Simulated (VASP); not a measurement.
Method: PBE GGA, VASP's PBE PAW potentials (set 64) (plane waves; VASP).

A VASP calculation is set up with these files.

KPOINTS:
```
Automatic mesh
0
Gamma
14 14 7
0 0 0
```

### POSCAR
```
Zn
1
    1.3553630000    -2.3352460000     0.0000000000
    1.3553630000     2.3352460000     0.0000000000
    0.0000000000     0.0000000000     4.8150170000
Zn
2
Direct
  0.3333330000   0.6666670000   0.2500000000
  0.7004800000   0.3671460000   0.7500000000
```

INCAR:
```
# general
SYSTEM =Zn
PREC   =Accurate
ENCUT  =400
LREAL  =F
LASPH  =T

# electronic loop
EDIFF  =1E-6
NELM   =100
ALGO   =Normal
LMAXMIX=4

# smearing
ISMEAR =1
SIGMA  =0.1

# functional
GGA    =PE

# ions
ISIF   =2

# output
LWAVE  =F
LCHARG =F
```

POTCAR, in this order: Zn (PBE.64 set). Program: vasp_std.

Predict the energy per atom (σ→0), pressure, largest force, band gap (on the k-mesh).

```yaml
energy per atom (σ→0): -1.102 eV/atom
band gap (on the k-mesh): none (metal, semimetal or under 0.01 eV)
pressure: -13.5 kbar
largest_force: 0.052 eV/Å
```

OSZICAR:
```
...
DAV:   5    -0.240840354169E+01   -0.92328E-05   -0.92324E-05 15824   0.934E-02    0.395E+00
DAV:   6    -0.221671154937E+01    0.19169E+00   -0.94907E-01 12984   0.216E+01    0.301E+00
DAV:   7    -0.220783198130E+01    0.88796E-02   -0.28438E-02 16168   0.312E+00    0.155E+00
DAV:   8    -0.220342480064E+01    0.44072E-02   -0.16362E-03 17144   0.667E-01    0.455E-02
DAV:   9    -0.220342726608E+01   -0.24654E-05   -0.23028E-04 18072   0.228E-01    0.336E-02
DAV:  10    -0.220342981979E+01   -0.25537E-05   -0.23249E-05 13856   0.666E-02    0.284E-03
DAV:  11    -0.220342958215E+01    0.23764E-06   -0.13736E-07  8664   0.533E-03
   1 F= -.22034296E+01 E0= -.22032682E+01  d E =-.484153E-03
```

The compound is Zn in the hcp structure. The cell was not relaxed at this level, atoms are displaced from their ideal sites.
